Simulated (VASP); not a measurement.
# A slab model of the (0 0 1) face of Ti3Ga

Wanted: how the (0 0 1) face of Ti3Ga relaxes, and what it costs to take an electron out. The start is a computed cell from the Materials Project.

Method: PBEsol; plane waves and PAW (Ga, Ti), in the first sound run; inputs show where later runs differ, in VASP 6.6.1.

This is a report of a sequence of runs, with most program output left out.

## Step 1: The starting structure

It takes space group I4/mmm (No. 139, tetragonal). Conventional cell: a = 3.904 Å, b = 3.904 Å, c = 8.527 Å, α = 90.00°, β = 90.00°, γ = 90.00°. Nearest to Ga lie 12 Ti at 2.76 to 2.89 Å. Nearest to Ti lie 4 Ga at 2.76 Å and 8 Ti at 2.89 Å. Nearest to Ti lie 8 Ti at 2.76 to 2.89 Å and 4 Ga at 2.89 Å. Farther neighbours are not listed.

Coordinates:

```xyz
4
Lattice="-1.9520 1.9520 4.2636 1.9520 -1.9520 4.2636 1.9520 1.9520 -4.2636" Properties=species:S:1:pos:R:3 pbc="T T T"
Ga    0.0000    0.0000    0.0000
Ti    0.0000    0.0000    4.2636
Ti    1.9520    0.0000    2.1318
Ti    0.0000    1.9520    2.1318
```

## Step 2: The bulk reference

The surface energy counts from the bulk crystal, run with the slab's cutoff and functional on a dense mesh.

INCAR

```
SYSTEM = Ti3Ga
PREC = Normal
ENCUT = 300
EDIFF = 1E-05
NELM = 120
ISMEAR = 1
SIGMA = 0.2
LREAL = .FALSE.
ALGO = Fast
GGA = PS
NBANDS = 13
LORBIT = 11
LWAVE = .FALSE.
LCHARG = .FALSE.
KPAR = 2
```

POSCAR

```
Ti3Ga
1.0
   -1.9519883100      1.9519883100      4.2636477300
    1.9519883100     -1.9519883100      4.2636477300
    1.9519883100      1.9519883100     -4.2636477300
Ga Ti
1 3
Direct
    0.0000000000      0.0000000000      0.0000000000
    0.5000000000      0.5000000000      0.0000000000
    0.2500000000      0.7500000000      0.5000000000
    0.7500000000      0.2500000000      0.5000000000
```

KPOINTS

```
Automatic mesh
0
Gamma
12 12 12
0 0 0
```

PAW data sets: Ga and Ti (PBE family, release 64).

The run is started by

```sh
> mpirun -np 2 vasp_std
```

Elapsed: 73 s, on 2 MPI ranks of AMD EPYC 7R43, shared host; peak memory 0.29 GiB; 2.4 min of CPU time.

This run has no spin polarisation. Its electron count is odd, so without a moment it is a metal by construction. The PAW data sets were made with PBE, which is usual practice but a small mismatch for other functionals. The data sets Ga and Ti keep the semicore shell frozen, which is cheaper and a little less accurate.

Numbers from this step:

```yaml
electronic_cycles: 15
electrons: 15
free_energy_toten: -29.52 eV
energy_at_zero_smearing: -29.52 eV
fermi_energy: 3.136 eV
labelled_metallic_from_the_levels_on_this_mesh: yes
```

Energy at zero smearing: -29.52263 eV.

## Step 3: Surface relaxation

This step: PBEsol; plane waves and PAW (Ti, Ga) (VASP 6.6.1).

System of this step: Ti3Ga. The cell holds 12 atoms: 9 Ti and 3 Ga. Cell: a = 3.904 Å, b = 3.904 Å, c = 25.659 Å, α = 90.0°, β = 90.0°, γ = 90.0°. It derives from Ti3Ga. The (0 0 1) slab of Ti3Ga, cut from the database cell. Vacuum lies along c.

The free atoms relax, while those held by selective dynamics keep their cut positions.

INCAR, as its differences from that of step 2:

```diff
@@ -10,3 +10,3 @@
 GGA = PS
-NBANDS = 13
+NBANDS = 34
 LORBIT = 11
@@ -15 +15,10 @@
 KPAR = 2
+IBRION = 2
+NSW = 40
+ISIF = 2
+EDIFFG = -0.03
+POTIM = 0.4
+MAXMIX = 40
+IDIPOL = 3
+LDIPOL = .TRUE.
+DIPOL = 0.5 0.5 0.5
```

POSCAR

```
Ti3Ga
1.0
    3.9039766200      0.0000000000      0.0000000000
    0.0000000000      3.9039766200      0.0000000000
    0.0000000000      0.0000000000     25.6591193250
Ti Ga
9 3
Selective dynamics
Direct
    0.5000000000      0.0000000000      0.2922937400  F F F
    0.0000000000      0.5000000000      0.2922937400  F F F
    0.0000000000      0.0000000000      0.3753762500  F F F
    0.0000000000      0.5000000000      0.4584587500  F F F
    0.5000000000      0.0000000000      0.4584587500  F F F
    0.5000000000      0.5000000000      0.5415412500  T T T
    0.5000000000      0.0000000000      0.6246237500  T T T
    0.0000000000      0.5000000000      0.6246237500  T T T
    0.0000000000      0.0000000000      0.7077062600  T T T
    0.5000000000      0.5000000000      0.3753762500  F F F
    0.0000000000      0.0000000000      0.5415412500  T T T
    0.5000000000      0.5000000000      0.7077062600  T T T
```

KPOINTS

```
Automatic mesh
0
Gamma
5 5 1
0 0 0
```

The projector-augmented-wave data sets are Ti and Ga (PBE family, release 64).

The run is started by

```sh
> mpirun -np 2 vasp_std
```

It took 5 min on 2 MPI ranks; peak memory 0.35 GiB; 9.9 min of CPU time.

The data sets Ti and Ga keep the semicore shell frozen, which is cheaper and a little less accurate. The run keeps the 8 symmetry operations of its start, so it cannot find a distortion of lower symmetry.

The steps of the relaxation:

| step | energy less that of the first step (eV) | largest force (eV/Å) |
| --- | --- | --- |
| 1 | 0.0000 | 0.4583 |
| 2 | -0.0201 | 0.4074 |
| 3 | -0.0591 | 0.2453 |
| 4 | -0.0054 | 0.6654 |
| 5 | -0.0644 | 0.1727 |
| 6 | -0.0646 | 0.1447 |
| 7 | -0.0689 | 0.1237 |
| 8 | -0.0759 | 0.1063 |
| 9 | -0.0762 | 0.1372 |
| 10 | -0.0814 | 0.1233 |
| 11 | -0.0908 | 0.0930 |
| 12 | -0.0920 | 0.0750 |
| 13 | -0.0930 | 0.0636 |
| 14 | -0.0934 | 0.0305 |
| 15 | -0.0934 | 0.0289 |

The atoms that moved most (Å):

| atom | dx | dy | dz | length |
| --- | --- | --- | --- | --- |
| Ga12 | 0.000 | 0.000 | -0.241 | 0.241 |
| Ti9 | 0.000 | 0.000 | -0.209 | 0.209 |
| Ti6 | 0.000 | 0.000 | -0.084 | 0.084 |
| Ti7 | 0.000 | 0.000 | -0.060 | 0.060 |
| Ti8 | 0.000 | 0.000 | -0.060 | 0.060 |
| Ga11 | 0.000 | 0.000 | -0.054 | 0.054 |

The relaxed structure:

```cif
data_structure
_symmetry_space_group_name_H-M 'P 1'
_symmetry_Int_Tables_number 1
_cell_length_a 3.9040
_cell_length_b 3.9040
_cell_length_c 25.6591
_cell_angle_alpha 90.000
_cell_angle_beta 90.000
_cell_angle_gamma 90.000
_cell_volume 391.07
loop_
_atom_site_label
_atom_site_type_symbol
_atom_site_fract_x
_atom_site_fract_y
_atom_site_fract_z
_atom_site_occupancy
Ti1 Ti 0.50000 0.00000 0.29229 1
Ti2 Ti 0.00000 0.50000 0.29229 1
Ti3 Ti 0.00000 0.00000 0.37538 1
Ti4 Ti 0.00000 0.50000 0.45846 1
Ti5 Ti 0.50000 0.00000 0.45846 1
Ti6 Ti 0.50000 0.50000 0.53828 1
Ti7 Ti 0.50000 0.00000 0.62230 1
Ti8 Ti 0.00000 0.50000 0.62230 1
Ti9 Ti 0.00000 0.00000 0.69958 1
Ga10 Ga 0.50000 0.50000 0.37538 1
Ga11 Ga 0.00000 0.00000 0.53944 1
Ga12 Ga 0.50000 0.50000 0.69833 1
```

This step gave:

```
electronic cycles       : 131
electrons               : 45
free energy (TOTEN)     : -84.7701 eV
energy at zero smearing : -84.7658 eV
Fermi energy            : -0.4155 eV
dipole moment           : 0, 0, -0.03441 e·Å
```

The run ended after 15 ionic steps, 0.093 eV below its first step, once the forces on the free atoms met EDIFFG = -0.03.

Only the dipole across the slab is computed (IDIPOL = 3); zeros along the plane are no results.

VASP counts the dipole in electrons times Å, so a positive number points the physical dipole along −c.

## Step 4: Vacuum level and density of states

A static run writes the electrostatic potential without exchange and correlation (LVHAR), which is flat in the vacuum and gives the level to count from. The dipole correction cancels the field that unlike faces would set up across the vacuum.

INCAR

```
SYSTEM = Ti3Ga
PREC = Normal
ENCUT = 300
EDIFF = 1E-06
NELM = 120
ISMEAR = 1
SIGMA = 0.2
LREAL = .FALSE.
ALGO = Fast
GGA = PS
NBANDS = 50
LORBIT = 11
LWAVE = .TRUE.
LCHARG = .TRUE.
IDIPOL = 3
LDIPOL = .TRUE.
DIPOL = 0.5 0.5 0.498
LVHAR = .TRUE.
LVACPOTAV = .TRUE.
LELF = .TRUE.
NEDOS = 1500
```

POSCAR

```
Ti3Ga
1.0
    3.9039766200      0.0000000000      0.0000000000
    0.0000000000      3.9039766200      0.0000000000
    0.0000000000      0.0000000000     25.6591193250
Ti Ga
9 3
Direct
    0.5000000000      0.0000000000      0.2922937400
    0.0000000000      0.5000000000      0.2922937400
    0.0000000000      0.0000000000      0.3753762500
    0.0000000000      0.5000000000      0.4584587500
    0.5000000000      0.0000000000      0.4584587500
    0.5000000000      0.5000000000      0.5382757278
    0.5000000000      0.0000000000      0.6222962455
    0.0000000000      0.5000000000      0.6222962455
    0.0000000000      0.0000000000      0.6995752525
    0.5000000000      0.5000000000      0.3753762500
    0.0000000000      0.0000000000      0.5394358202
    0.5000000000      0.5000000000      0.6983271701
```

KPOINTS is that of step 3.

The run is started by

```sh
> mpirun -np 2 vasp_std
```

Wall time 1.7 min (2 MPI ranks); peak memory 0.28 GiB.

This step gave:

```yaml
electronic_cycles: 35
fermi_energy: -0.4173 eV
dos_at_the_fermi_level: 14.87 states/eV/cell
dipole_moment: 0, 0, -0.03444 e·Å
vacuum_levels: 3.55, 3.958 eV
work_functions_of_the_upper_and_lower_face: 3.967, 4.375 eV
```

The density of states has structure finer than the step of the table below, so its rows give means over 1 eV, whole bins alone (the curve runs from -10.3 to 5.80 eV). Peaks (eV: height): total -0.5: 18.1, 0.5: 19.9, 2.2: 23.7, 2.7: 17.9; Ti s -3.6: 2.01, -3.1: 1.47, -2.4: 1.14, -1.8: 1.12; Ti p -1.3: 2.06, -0.4: 2.04, 0.0: 1.92, 0.4: 2.21; Ti d -0.5: 13.6, 0.5: 15.5, 2.2: 20.5, 2.7: 14.9; Ga s -7.5: 1.000, -6.6: 2.65, -6.2: 2.77.

The density of states by energy, zero at the Fermi level; means over each step; values in states/eV/cell:

| energy (eV) | total | Ti s | Ti p | Ti d | Ga s | Ga p |
| --- | --- | --- | --- | --- | --- | --- |
| -9 | -7.1e-4 | -2.6e-4 | 1.8e-5 | 0 | -3.1e-4 | 3.4e-6 |
| -8 | 0.816 | 0.258 | 0.0351 | 0.0169 | 0.365 | 0.00772 |
| -7 | 2.76 | 0.456 | 0.267 | 0.152 | 1.41 | 0.0315 |
| -6 | 2.43 | 0.139 | 0.245 | 0.320 | 1.37 | 0.0239 |
| -5 | -0.00238 | 0.00288 | -1.7e-4 | -1.0e-3 | -0.00488 | 7.0e-4 |
| -4 | 2.54 | 0.881 | 0.271 | 0.412 | 0.0741 | 0.455 |
| -3 | 4.79 | 1.21 | 0.540 | 1.30 | 0.119 | 0.829 |
| -2 | 8.54 | 0.907 | 1.02 | 3.91 | 0.0474 | 1.34 |
| -1 | 15.4 | 0.587 | 1.58 | 10.4 | 0.0359 | 1.08 |
| 0 | 15.5 | 0.221 | 1.82 | 11.2 | 0.0294 | 0.462 |
| 1 | 14.3 | 0.156 | 0.928 | 11.8 | 0.0322 | 0.322 |
| 2 | 20.2 | 0.284 | 1.00 | 17.0 | 0.0566 | 0.260 |
| 3 | 12.1 | 0.136 | 0.875 | 10.2 | 0.0517 | 0.152 |
| 4 | 0.665 | 0.0353 | 0.0981 | 0.400 | 0.0500 | 0.0282 |
| 5 | 0 | 0 | 0 | 0 | 0 | 0 |

The planar average of the electrostatic potential oscillates, so the rows of the table below give means over windows of 2.06 Å about each position, cut where the curve ends. Its maxima inside the range that stand out by 2 % of the span (Å: eV): 8.6: -1.12, 9.6: -3.75, 10.8: -1.38, 12.7: -1.77, 13.9: -3.83, 14.9: -1.37, 16.8: -2.32, 17.9: -3.66. Its minima: 7.4: -4.95, 9.3: -4.02, 10.0: -4.13, 11.8: -4.74, 13.5: -4.26, 14.2: -4.10, 15.9: -4.78, 17.5: -4.07, 18.3: -4.10.

Zero at the Fermi level. The planar average of the electrostatic potential by height; means over each step:

| height (Å) | planar average of the electrostatic potential (eV) |
| --- | --- |
| 1.03 | 4.37 |
| 3.09 | 4.37 |
| 5.15 | 3.77 |
| 7.21 | -2.86 |
| 9.27 | -3.08 |
| 11.33 | -3.21 |
| 13.39 | -3.33 |
| 15.45 | -3.25 |
| 17.51 | -3.45 |
| 19.57 | 2.10 |
| 21.63 | 3.95 |
| 23.69 | 3.97 |

Density of states in the PAW spheres, an atom over height of the layer and energy from the Fermi level.

Ten even steps from '_' (0.00 states/eV) to '@' (2.13 states/eV), each cell a mean:
```
@@==%%++**..**
@@::==::==..**
@@==##--**__**
##--**--##..##
====**==**--##
----======::--
::--------..::
..::::::::....
........::....
........::..::
..::..::..____
__......______
______________
______________
______________
______________
__________--__
__::__..__==__
__::__::__::__
__..__..__..__
__..__________
______________
```
Columns: height of the layer (Å) from 7.5 to 18 (not evenly spaced); rows upwards: energy from the Fermi level (eV) from -7.9 to 0.5.

Force by atom:

| atom | x (eV/Å) | y (eV/Å) | z (eV/Å) | size |
| --- | --- | --- | --- | --- |
| Ti1 | 0.000 | 0.000 | 0.788 | 0.788 |
| Ti2 | 0.000 | 0.000 | 0.788 | 0.788 |
| Ti3 | 0.000 | 0.000 | -0.869 | 0.869 |
| Ti4 | 0.000 | 0.000 | -0.177 | 0.177 |
| Ti5 | 0.000 | 0.000 | -0.177 | 0.177 |
| Ti6 | 0.000 | 0.000 | 0.017 | 0.017 |
| Ti7 | 0.000 | 0.000 | -0.004 | 0.004 |
| Ti8 | 0.000 | 0.000 | -0.004 | 0.004 |
| Ti9 | 0.000 | 0.000 | 0.007 | 0.007 |
| Ga10 | 0.000 | 0.000 | -0.360 | 0.360 |
| Ga11 | 0.000 | 0.000 | 0.019 | 0.019 |
| Ga12 | 0.000 | 0.000 | -0.029 | 0.029 |

ELF in the ca plane at fractional y = 0.000, with atoms of Ti and Ga within 0.2 Å of it. It is the smooth field of the valence electrons, not physical close to the nuclei.

Values, 6 rows by 16 columns, each cell a mean:
```
0.00 0.01 0.03 0.23 0.56 0.54 0.51 0.13 0.03 0.43 0.48 0.61 0.60 0.62 0.47 0.40
0.00 0.00 0.02 0.12 0.26 0.15 0.21 0.26 0.16 0.27 0.09 0.42 0.69 0.44 0.09 0.25
0.00 0.00 0.01 0.05 0.05 0.01 0.02 0.28 0.44 0.09 0.00 0.18 0.54 0.20 0.01 0.09
0.00 0.00 0.01 0.06 0.08 0.04 0.05 0.28 0.36 0.12 0.01 0.24 0.59 0.26 0.01 0.12
0.00 0.00 0.02 0.16 0.38 0.26 0.32 0.23 0.09 0.35 0.19 0.51 0.70 0.52 0.19 0.33
0.00 0.02 0.03 0.25 0.60 0.63 0.55 0.09 0.02 0.42 0.57 0.63 0.53 0.64 0.56 0.39
```
Columns run along c (16.0 Å, from fractional 0.06 to 0.69 of the cell), rows up along a (3.9 Å). Atoms in or near the plane, at fractional coordinates: Ti at (0.29, 0.50), Ti at (0.38, 0.00), Ti at (0.46, 0.50), Ti at (0.62, 0.50), Ga at (0.54, 0.00).

Electrostatic potential energy in the ca plane at fractional y = 0.000, with atoms of Ti and Ga within 0.2 Å of it. With pseudopotentials it is smooth inside the atoms' cores, unlike the true potential.

Ten even steps from '0' (-14 eV) to '9' (4 eV), each cell a mean:
```
99999999999999999985310135899872199317899853
99999999999998876776422246776775100047777764
99999999999987543456654566543457644676433456
99999999999975321135788875311236888874211246
99999999999874200024789874200025899863100136
99999999999874210024788874200125888863200136
99999999999986432346776676422346777775322356
99999999999998755566533356655567311267655665
99999999999999888886321136888874045127888863
99999999999999999985300025899972299506899852
```
Columns run along c (16.0 Å, from fractional 0.06 to 0.69 of the cell; values clipped at the 3rd and 97th percentile), rows up along a (3.9 Å). Atoms in or near the plane, at fractional coordinates: Ti at (0.29, 0.50), Ti at (0.38, 0.00), Ti at (0.46, 0.50), Ti at (0.62, 0.50), Ga at (0.54, 0.00).

Valence density in the ca plane at fractional y = 0.000, with atoms of Ti and Ga within 0.2 Å of it. It is the smooth field of the valence electrons, not physical close to the nuclei.

Values in units of 1e-1 e/Å³, 6 rows by 16 columns, each cell a mean:
```
0.0 0.0 0.0 0.1 0.4 1.2 1.8 3.8 5.7 2.0 1.7 2.3 1.4 2.1 1.8 2.5
0.0 0.0 0.0 0.1 0.4 2.0 2.6 1.8 1.7 2.0 2.5 2.0 2.3 1.9 2.6 2.1
0.0 0.0 0.0 0.1 0.3 5.6 5.9 1.5 1.4 3.0 7.9 1.8 1.6 2.1 8.4 2.6
0.0 0.0 0.0 0.1 0.3 4.5 4.9 1.5 1.4 2.7 6.2 1.8 1.7 2.0 6.5 2.4
0.0 0.0 0.0 0.1 0.4 1.5 2.1 2.1 2.3 2.0 1.9 2.2 2.4 2.0 2.0 2.2
0.0 0.0 0.0 0.1 0.4 1.2 1.8 4.5 7.3 2.0 1.7 2.2 0.7 2.2 1.8 2.6
```
Columns run along c (16.0 Å, from fractional 0.06 to 0.69 of the cell), rows up along a (3.9 Å). Atoms in or near the plane, at fractional coordinates: Ti at (0.29, 0.50), Ti at (0.38, 0.00), Ti at (0.46, 0.50), Ti at (0.62, 0.50), Ga at (0.54, 0.00).

The density of states holds every band computed, so its fall toward the upper end of the range is no gap.

The map of layer states is cut here 0.5 eV above the Fermi level, so it leaves out the states above that.

The vacuum level lies 3.97 eV above the Fermi level at the upper face; the two faces differ by 0.41 eV, the step that the slab's dipole of -0.034 e·Å makes.

VASP counts the dipole in electrons times Å, so a positive number points the physical dipole along −c.

The program found no field-free point at its default tolerance, but its printed level agrees with the flat part of the planar average.

On this mesh the fine structure of the density of states is sampling noise, and high empty states may be cut by the number of bands.

## Step 5: Tunnelling image, filled states within 1.5 eV

A partial density over this window, at constant height above the top atom, is the Tersoff-Hamann picture of a tunnelling image.

INCAR

```
SYSTEM = Ti3Ga
PREC = Normal
ENCUT = 300
EDIFF = 1E-05
NELM = 120
ISMEAR = 1
SIGMA = 0.2
LREAL = .FALSE.
ALGO = Fast
GGA = PS
NBANDS = 50
LWAVE = .FALSE.
LCHARG = .FALSE.
ISTART = 1
LPARD = .TRUE.
NBMOD = -3
EINT = -1.5 0
LSEPB = .FALSE.
LSEPK = .FALSE.
```

POSCAR is that of step 4.

KPOINTS is that of step 4.

The run starts from files that an earlier step left in the folder.

The run is started by

```sh
> mpirun -np 2 vasp_std
```

It took 4.4 s on 2 MPI ranks.

Local density of states in the window along a and b. Constant height, 2.5 Å above the top atom.

Values in units of 1e-3 e/Å³, 12 rows by 16 columns, each cell a mean:
```
1.0 1.1 1.2 1.4 1.6 1.8 1.9 2.0 2.0 2.0 1.8 1.7 1.5 1.3 1.1 1.0
1.2 1.3 1.4 1.6 1.8 1.9 2.1 2.2 2.2 2.1 2.0 1.9 1.7 1.5 1.3 1.2
1.4 1.5 1.6 1.8 2.0 2.2 2.3 2.4 2.4 2.4 2.3 2.1 1.9 1.7 1.6 1.5
1.7 1.8 1.9 2.1 2.3 2.5 2.6 2.7 2.7 2.7 2.5 2.4 2.2 2.0 1.8 1.7
1.9 1.9 2.1 2.3 2.5 2.7 2.9 3.0 3.0 2.9 2.8 2.6 2.4 2.2 2.0 1.9
2.0 2.0 2.2 2.4 2.6 2.8 3.0 3.1 3.1 3.0 2.9 2.7 2.5 2.3 2.1 2.0
1.9 2.0 2.2 2.3 2.6 2.8 3.0 3.1 3.1 3.0 2.9 2.7 2.4 2.2 2.1 2.0
1.8 1.9 2.0 2.2 2.4 2.6 2.8 2.9 2.9 2.8 2.7 2.5 2.3 2.1 1.9 1.8
1.6 1.7 1.8 2.0 2.2 2.4 2.5 2.6 2.6 2.6 2.4 2.3 2.1 1.9 1.7 1.6
1.4 1.4 1.6 1.7 1.9 2.1 2.2 2.3 2.3 2.3 2.2 2.0 1.8 1.6 1.5 1.4
1.1 1.2 1.3 1.5 1.7 1.9 2.0 2.1 2.1 2.1 1.9 1.8 1.6 1.4 1.2 1.1
1.0 1.1 1.2 1.4 1.6 1.8 1.9 2.0 2.0 1.9 1.8 1.7 1.5 1.3 1.1 1.0
```
Columns: along a (fractional) from 0 to 0.972; rows upwards: along b (fractional) from 0 to 0.972.

Partial charge density in the ca plane at fractional y = 0.000, with atoms of Ti and Ga within 0.2 Å of it. It is the smooth field of the valence electrons, not physical close to the nuclei.

Ten steps, logarithmic in the rise over the least value, from '0' (-0.13 × 1e-1 Å⁻³) to '9' (9.85 × 1e-1 Å⁻³), each cell a mean:
```
11111111222334444555789875554333311333345567
11111111222334444555677665554333333333345566
11111111222334566665544455555543333334456655
11111111222234688875443444678754333344788755
11111111222234699974433334699864333345899854
11111111222234689975433344689864333345799754
11111111222234677765444445566654333334677655
11111111222334455555555555554433333333445566
11111111222334444555688865554333322333345567
11111111222334444555799875554333300233345567
```
Columns run along c (16.0 Å, from fractional 0.06 to 0.69 of the cell), rows up along a (3.9 Å). Atoms in or near the plane, at fractional coordinates: Ti at (0.29, 0.50), Ti at (0.38, 0.00), Ti at (0.46, 0.50), Ti at (0.62, 0.50), Ga at (0.54, 0.00).

Shared out to the nearest atoms, the partial charge density (by size) has 90 % on Ti; its largest share on one atom is 12 % (Ti2), and it takes 8 of the 12 atoms to pass 80 %.

Between its 5th and 95th percentile the partial density varies by a factor of 2.6, which sets the contrast of the image.

(Continued in part 2 of 2.)

[Lines on the potential files, build, host, timing and source positions are cut from VASP's logs without a mark.]

[Logs are printed without paths, hosts, clocks, repeated set-up lines and the standing remarks that a program may print on its own settings, such as how far it seeks lower states.]

[Hosts, paths, dates, database ids (printed as entryN), source tags and the programs' standing remarks are cut or masked in the printed files.]

[In band tables of VASP the shares of atoms and orbitals are scaled to a sum of 1 inside the atoms' spheres.]

[Runs that stopped without an error message from VASP are left out.]
